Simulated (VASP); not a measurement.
These are MS2 meta-GGA, VASP's PBE PAW potentials (set 64) (plane waves; VASP 6.6.1) values and carry that method's errors.

The input files of a VASP run:

### INCAR
```
SYSTEM = LiCl
PREC = Accurate
ENCUT = 520
EDIFF = 1E-7
NELM = 100
ALGO = Normal
LREAL = .FALSE.
LASPH = .TRUE.
ISMEAR = 0
SIGMA = 0.05
METAGGA = MS2
LMIXTAU = .TRUE.
LWAVE = .FALSE.
LCHARG = .FALSE.
ISIF = 2
```

**POSCAR**
```
LiCl
1.0
  0.0000000000   2.5337286471   2.5337286471
  2.5337286471   0.0000000000   2.5337286471
  2.5337286471   2.5337286471   0.0000000000
Li Cl
1 1
Direct
  0.0000000000   0.0000000000   0.0000000000
  0.5000000000   0.5000000000   0.5000000000
```

File KPOINTS:
```
Automatic mesh
0
gamma
 9 9 9
0 0 0
```

POTCAR, in this order: Li_sv Cl (PBE.64 set). Program: vasp_std.

Output

### OUTCAR
```
 ion  position               nearest neighbor table
   1  0.000  0.000  0.000-   2 2.53   2 2.53   2 2.53   2 2.53   2 2.53   2 2.53
   2  0.500  0.500  0.500-   1 2.53   1 2.53   1 2.53   1 2.53   1 2.53   1 2.53
  LATTYP: Found a face centered cubic cell.
 ALAT       =     5.0674572942
 Subroutine PRICEL returns:
 Original cell was already a primitive cell.
 Subroutine GETGRP returns: Found 48 space group operations
The static configuration has the point symmetry O_h .
The dynamic configuration has the point symmetry O_h .
 Subroutine INISYM returns: Found 48 space group operations
 Subroutine IBZKPT returns following result:
 Found     35 irreducible k-points:

 Following reciprocal coordinates:
            Coordinates               Weight
  0.000000  0.000000  0.000000      1.000000
  0.111111  0.000000  0.000000      8.000000
  0.222222  0.000000  0.000000      8.000000
  0.333333  0.000000  0.000000      8.000000
  0.444444  0.000000  0.000000      8.000000
  0.111111  0.111111  0.000000      6.000000
  0.222222  0.111111  0.000000     24.000000
  0.333333  0.111111  0.000000     24.000000
  0.444444  0.111111  0.000000     24.000000
 -0.444444  0.111111  0.000000     24.000000
 -0.333333  0.111111  0.000000     24.000000
 -0.222222  0.111111  0.000000     24.000000
 -0.111111  0.111111  0.000000     12.000000
  0.222222  0.222222  0.000000      6.000000
  0.333333  0.222222  0.000000     24.000000
  0.444444  0.222222  0.000000     24.000000
 -0.444444  0.222222  0.000000     24.000000
 -0.333333  0.222222  0.000000     24.000000
 -0.222222  0.222222  0.000000     12.000000
  0.333333  0.333333  0.000000      6.000000
  0.444444  0.333333  0.000000     24.000000
 -0.444444  0.333333  0.000000     24.000000
 -0.333333  0.333333  0.000000     12.000000
  0.444444  0.444444  0.000000      6.000000
 -0.444444  0.444444  0.000000     12.000000
  0.333333  0.222222  0.111111     24.000000
  0.444444  0.222222  0.111111     48.000000
 -0.444444  0.222222  0.111111     48.000000
  0.444444  0.333333  0.111111     24.000000
 -0.444444  0.333333  0.111111     48.000000
 -0.333333  0.333333  0.111111     48.000000
 -0.222222  0.333333  0.111111     24.000000
 -0.444444  0.444444  0.111111     24.000000
 -0.333333  0.444444  0.111111     24.000000
 -0.333333  0.444444  0.222222     24.000000
   k-points           NKPTS =     35   k-points in BZ     NKDIM =     35   number of bands    NBANDS=      9
   number of dos      NEDOS =    301   number of ions     NIONS =      2
   total plane-waves  NPLWV =  21952
   dimension x,y,z NGX =    28 NGY =   28 NGZ =   28
   dimension x,y,z NGXF=    56 NGYF=   56 NGZF=   56
   ions per type =               1   1
   PREC   = accura    normal or accurate (medium, high low for compatibility)
   ISTART =      0    job   : 0-new  1-cont  2-samecut
   ICHARG =      2    charge: 1-file 2-atom 10-const
   ISPIN  =      1    spin polarized calculation?
   LNONCOLLINEAR =      F non collinear calculations
   LSORBIT =      F    spin-orbit coupling
   INIWAV =      1    electr: 0-lowe 1-rand  2-diag
   ENCUT  =  520.0 eV  38.22 Ry    6.18 a.u.   6.66  6.66  6.66*2*pi/ulx,y,z
   NELM   =    100;   NELMIN=  2; NELMDL= -5     # of ELM steps
   EDIFF  = 0.1E-06   stopping-criterion for ELM
   LREAL  =      F    real-space projection
   NLSPLINE    = F    spline interpolate recip. space projectors
   LMAXMIX     =    2 max onsite mixed and CHGCAR
   VOSKOWN=      0    Vosko Wilk Nusair interpolation
   EDIFFG = 0.1E-05   stopping-criterion for IOM
   NSW    =      0    number of steps for IOM
   NBLOCK =      1;   KBLOCK =      1    inner block; outer block
   IBRION =     -1    ionic relax: 0-MD 1-quasi-New 2-CG
...
```

**OSZICAR**
```
       N       E                     dE             d eps       ncg     rms          rms(c)
DAV:   1     0.323699179010E+02    0.32370E+02   -0.39985E+03   630   0.982E+02
DAV:   2    -0.161505268611E+02   -0.48520E+02   -0.47400E+02   869   0.159E+02
DAV:   3    -0.178724891487E+02   -0.17220E+01   -0.17197E+01   760   0.360E+01
DAV:   4    -0.178997948023E+02   -0.27306E-01   -0.27290E-01   979   0.446E+00
DAV:   5    -0.179000435239E+02   -0.24872E-03   -0.24872E-03   768   0.335E-01    0.330E+00
DAV:   6    -0.122072625019E+02    0.56928E+01   -0.14389E+00   630   0.158E+01    0.187E+00
DAV:   7    -0.134906269947E+02   -0.12834E+01   -0.71332E-01   630   0.865E+00    0.158E+00
DAV:   8    -0.133091192503E+02    0.18151E+00   -0.17721E-01   632   0.498E+00    0.114E+00
DAV:   9    -0.134942665371E+02   -0.18515E+00   -0.25134E-01   630   0.655E+00    0.409E-01
DAV:  10    -0.133227816333E+02    0.17148E+00   -0.28781E-01   630   0.692E+00    0.325E-01
DAV:  11    -0.133232775779E+02   -0.49594E-03   -0.17744E-03   972   0.461E-01    0.188E-01
DAV:  12    -0.133141303718E+02    0.91472E-02   -0.65372E-03   630   0.111E+00    0.224E-01
DAV:  13    -0.133230607585E+02   -0.89304E-02   -0.10074E-02   630   0.139E+00    0.719E-02
DAV:  14    -0.133238042076E+02   -0.74345E-03   -0.61768E-04   644   0.290E-01    0.320E-02
DAV:  15    -0.133237579357E+02    0.46272E-04   -0.34364E-05   701   0.747E-02    0.275E-02
DAV:  16    -0.133237887239E+02   -0.30788E-04   -0.74429E-06   804   0.347E-02    0.230E-02
DAV:  17    -0.133238071005E+02   -0.18377E-04   -0.53529E-06   711   0.260E-02    0.179E-02
DAV:  18    -0.133238158979E+02   -0.87974E-05   -0.24137E-06   670   0.222E-02    0.102E-02
DAV:  19    -0.133238173108E+02   -0.14129E-05   -0.77472E-07   679   0.129E-02    0.401E-03
DAV:  20    -0.133238180990E+02   -0.78818E-06   -0.26180E-07   656   0.727E-03    0.253E-03
DAV:  21    -0.133238180403E+02    0.58672E-07   -0.37273E-08   700   0.252E-03
   1 F= -.13323818E+02 E0= -.13323818E+02  d E =-.324817E-16
```

OUTCAR:
```
------------------------ aborting loop because EDIFF is reached ----------------------------------------
  FORCE on cell =-STRESS in cart. coord.  units (eV):
  Direction    XX          YY          ZZ          XY          YZ          ZX
  --------------------------------------------------------------------------------------
  Total       -0.0009235     -0.0009235     -0.0009235     -0.0000000     -0.0000000      0.0000000
  in kB       -0.0454840     -0.0454840     -0.0454840     -0.0000000     -0.0000000      0.0000000
  external PRESSURE =      -0.0454840 kB  Pullay stress =       0.0000000 kB
  volume of cell :       32.53
      direct lattice vectors                 reciprocal lattice vectors
     0.000000000  2.533728647  2.533728647    -0.197337628  0.197337628  0.197337628
     2.533728647  0.000000000  2.533728647     0.197337628 -0.197337628  0.197337628
     2.533728647  2.533728647  0.000000000     0.197337628  0.197337628 -0.197337628
  FREE ENERGIE OF THE ION-ELECTRON SYSTEM (eV)
  ---------------------------------------------------
  free  energy   TOTEN  =       -13.3238180403 eV

  energy  without entropy=      -13.3238180403  energy(sigma->0) =      -13.32381804
```
(Selected blocks of OUTCAR.)

The compound is LiCl in the rock salt structure. It was relaxed first.
